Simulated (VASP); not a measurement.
All values below come from PBE GGA with D3 dispersion (Becke-Johnson damping), VASP's PBE PAW potentials (set 64) (plane waves; VASP).

VASP ran on this input.

### KPOINTS
```
Regular mesh
0
gamma
15 15 15
```

File POSCAR:
```
VN
1
    0.0000000000     2.0204181007     2.0204181007
    2.0204181007     0.0000000000     2.0204181007
    2.0204181007     2.0204181007     0.0000000000
V N
1 1
Direct
  0.0000000000   0.0000000000   0.0000000000
  0.5000000000   0.5000000000   0.5000000000
```

INCAR:
```
# general
SYSTEM  = VN
PREC    = Accurate
ENCUT   = 520
LREAL   = .FALSE.
LASPH   = .TRUE.

# electronic loop
EDIFF   = 1E-7
NELM    = 100
ALGO    = Normal
LMAXMIX = 4

# smearing
ISMEAR  = 1
SIGMA   = 0.1

# functional
GGA     = PE
IVDW    = 12

# ions
ISIF    = 2

# output
LWAVE   = .FALSE.
LCHARG  = .FALSE.
```

POTCAR, in this order: V_sv N (PBE.64 set). Program: vasp_std.

Question: Estimate the energy per atom (σ→0), dispersion energy, pressure, band gap (on the k-mesh).

Answer: 
```
Quantity                                                    Result
------------------------  ----------------------------------------
energy per atom (σ→0)                              -10.107 eV/atom
dispersion energy                                        -0.977 eV
band gap (on the k-mesh)  none (metal, semimetal or under 0.01 eV)
pressure                                                 10.84 GPa
```

OSZICAR:
```
...
DAV:   8    -0.192743439187E+02    0.89882E-01   -0.81731E-01  3329   0.140E+01    0.174E+00
DAV:   9    -0.192388710186E+02    0.35473E-01   -0.97698E-02  3679   0.485E+00    0.297E-01
DAV:  10    -0.192387222408E+02    0.14878E-03   -0.57409E-03  3255   0.926E-01    0.277E-01
DAV:  11    -0.192385781720E+02    0.14407E-03   -0.62335E-04  3200   0.345E-01    0.585E-02
DAV:  12    -0.192385894273E+02   -0.11255E-04   -0.12684E-04  3230   0.127E-01    0.749E-02
DAV:  13    -0.192385778383E+02    0.11589E-04   -0.45711E-05  3180   0.727E-02    0.434E-03
DAV:  14    -0.192385779145E+02   -0.76193E-07   -0.62371E-07  3380   0.951E-03
   1 F= -.20215144E+02 E0= -.20214776E+02  d E =-.110195E-02
```

The compound is VN in the rock salt structure, which distorts at low temperature. This cell is one point of a volume scan, at 0.97 of the reference volume. The run is not spin-polarised, so no magnetic state was tried. VASP warned that the highest band is occupied, so more bands are needed.
